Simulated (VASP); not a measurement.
Data:

```xyz
3
Lattice="0.0000 2.9971 2.9971 2.9971 0.0000 2.9971 2.9971 2.9971 0.0000" Properties=species:S:1:pos:R:3 pbc="T T T"
Pb     0.0000     0.0000     0.0000
F      1.4985     1.4985     1.4985
F      4.4956     4.4956     4.4956
```

Method: PBE GGA, VASP's PBE PAW potentials (set 64) (plane waves; VASP). Run with 620 eV cut-off, 7×7×7 Γ-centred mesh, Gaussian smearing of 0.050 eV, potentials Pb_d F.

Energy and stress use the plane-wave basis of the starting cell.

### Question
The ions, cell shape and volume at an external pressure of 5.0 GPa are relaxed. Give the cell that the relaxation ends in.

### Answer

```xyz
3
Lattice="0.0000 2.9331 2.9331 2.9331 0.0000 2.9331 2.9331 2.9331 0.0000" Properties=species:S:1:pos:R:3 pbc="T T T"
Pb     0.0000     0.0000     0.0000
F      1.4665     1.4665     1.4665
F      4.3996     4.3996     4.3996
```
Space group Fm-3m (225), at a tolerance of 0.03 Å.

### Question
How do energy and volume change from the first to the last step?

### Answer
The energy (σ→0) changes by +16.3 meV/atom and the volume by -6.3 %, in 3 ionic steps.

| step | E(σ→0) (eV) | max force (eV/Å) | pressure (GPa) | volume (Å³) |
|---|---|---|---|---|
| 1 | -14.3549 | 0.000 | -0.06 | 53.84 |
| 2 | -14.2725 | 0.000 | 6.74 | 49.55 |
| 3 | -14.3061 | 0.000 | 5.00 | 50.47 |

The compound is PbF2 in the fluorite structure, the β form. This run relaxes it under an external pressure of 5 GPa. Symmetry was kept, so distortions that lower it aren't found.
